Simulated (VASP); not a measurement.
Method: PBEsol GGA, VASP's PBE PAW potentials (set 64) (plane waves; VASP 6.6.1).

VASP ran on this input.

### KPOINTS
```
Automatic mesh
0
Gamma
7 7 7
0 0 0
```

**INCAR**
```
# general
SYSTEM   =  BaTiO3
PREC     =  Accurate
ENCUT    =  520
LREAL    =  F   # projection in real space or not
LASPH    =  T   # aspherical one-centre terms
NBANDS   =  72

# electronic loop
EDIFF    =  1E-7   # SCF stop (eV)
NELM     =  100   # most electronic steps
ALGO     =  Normal   # blocked Davidson
LMAXMIX  =  4   # l cut-off of mixed one-centre charges

# smearing
ISMEAR   =  0   # Gaussian
SIGMA    =  0.01

# functional
GGA      =  PS

# output
LWAVE    =  F
LCHARG   =  F
NEDOS    =  1001

# other
LOPTICS  =  T
CSHIFT   =  0.1
```

### POSCAR
```
BaTiO3
1
    3.9567377127     0.0000000000     0.0000000000
    0.0000000000     2.8417616721     2.8551207978
    0.0000000000    -2.8417616721     2.8551207978
Ba Ti O
1 1 3
Direct
  0.0000000000   0.0040722077   0.0040722077
  0.5000000000   0.5178496495   0.5178496495
  0.5000000000   0.9800500621   0.4905255947
  0.5000000000   0.4905255947   0.9800500621
  0.0000000000   0.4873924861   0.4873924861
```

POTCAR, in this order: Ba_sv Ti_sv O (PBE.64 set). Program: vasp_std.

What VASP printed:

OSZICAR:
```
       N       E                     dE             d eps       ncg     rms          rms(c)
DAV:   1     0.351469024606E+03    0.35147E+03   -0.15738E+04  9224   0.605E+02
DAV:   2    -0.199993675382E+02   -0.37147E+03   -0.34215E+03  9736   0.204E+02
DAV:   3    -0.508813420158E+02   -0.30882E+02   -0.29691E+02 11816   0.570E+01
DAV:   4    -0.519897963393E+02   -0.11085E+01   -0.11031E+01 10928   0.896E+00
DAV:   5    -0.520013467138E+02   -0.11550E-01   -0.11549E-01 10672   0.853E-01    0.240E+01
DAV:   6    -0.427025431234E+02    0.92988E+01   -0.11290E+01 11952   0.260E+01    0.106E+01
DAV:   7    -0.421815713506E+02    0.52097E+00   -0.37375E+00 10960   0.803E+00    0.701E+00
DAV:   8    -0.422846642118E+02   -0.10309E+00   -0.15872E+00 11080   0.619E+00    0.477E+00
DAV:   9    -0.420448629278E+02    0.23980E+00   -0.39422E-01 10744   0.273E+00    0.189E+00
DAV:  10    -0.420076044832E+02    0.37258E-01   -0.56259E-02 12064   0.114E+00    0.378E-01
DAV:  11    -0.420070780099E+02    0.52647E-03   -0.62326E-03 10960   0.255E-01    0.199E-01
DAV:  12    -0.420069010727E+02    0.17694E-03   -0.42450E-04 12328   0.731E-02    0.748E-02
DAV:  13    -0.420069212899E+02   -0.20217E-04   -0.52000E-05 10384   0.269E-02    0.405E-02
DAV:  14    -0.420069233682E+02   -0.20782E-05   -0.18000E-05 10768   0.209E-02    0.752E-03
DAV:  15    -0.420069227099E+02    0.65830E-06   -0.15792E-06 11008   0.594E-03    0.167E-03
DAV:  16    -0.420069226700E+02    0.39906E-07   -0.22622E-07 11456   0.189E-03
   1 F= -.42006923E+02 E0= -.42006923E+02  d E =-.123013E-51
 imaginary and real dielectric function
```

File OUTCAR:
```
------------------------ aborting loop because EDIFF is reached ----------------------------------------
  FORCE on cell =-STRESS in cart. coord.  units (eV):
  Direction    XX          YY          ZZ          XY          YZ          ZX
  --------------------------------------------------------------------------------------
  Total        0.0988584      0.0748399      0.0356014      0.0000000      0.0000000      0.0000000
  in kB        2.4668611      1.8675159      0.8883783      0.0000000      0.0000000      0.0000000
  external PRESSURE =       1.7409184 kB  Pullay stress =       0.0000000 kB
  volume of cell :       64.21
      direct lattice vectors                 reciprocal lattice vectors
     3.956737713  0.000000000  0.000000000     0.252733457  0.000000000  0.000000000
     0.000000000  2.841761672  2.855120798     0.000000000  0.175947197  0.175123939
     0.000000000 -2.841761672  2.855120798     0.000000000 -0.175947197  0.175123939
 POSITION                                       TOTAL-FORCE (eV/Angst)
 -----------------------------------------------------------------------------------
      0.00000      0.00000      0.02325         0.000000      0.000000     -0.019356
      1.97837      0.00000      2.95705         0.000000      0.000000     -0.013134
      1.97837      1.39111      4.19867         0.000000     -0.002902      0.007186
      1.97837     -1.39111      4.19867         0.000000      0.002902      0.007186
      0.00000      0.00000      2.78313         0.000000      0.000000      0.018119
 -----------------------------------------------------------------------------------
    total drift:                                0.000000      0.000000      0.000095
  FREE ENERGIE OF THE ION-ELECTRON SYSTEM (eV)
  ---------------------------------------------------
  free  energy   TOTEN  =       -42.0069226700 eV

  energy  without entropy=      -42.0069226700  energy(sigma->0) =      -42.00692267

 plasma frequency squared (from intraband transitions) (eV^2)
  --------------------------------------------------------------------------------------
       0.000       0.000       0.000
       0.000       0.000       0.000
       0.000       0.000       0.000

 plasma frequency squared (from interband transitions, int dw w eps(2)(w)) (eV^2)
  --------------------------------------------------------------------------------------
     637.774       0.000       0.000       0.000       0.000       0.000
       0.000       0.000     636.650       0.000       0.000       0.000
       0.000       0.000       0.000       0.000     636.764       0.000
```
(Selected blocks of OUTCAR.)

The dielectric response may not be converged in the k-mesh; for small gaps it tends to come out too large.

The structure comes from a computed database's BaTiO3 entry (Amm2); how it stands against other phases isn't given here. It was relaxed first.
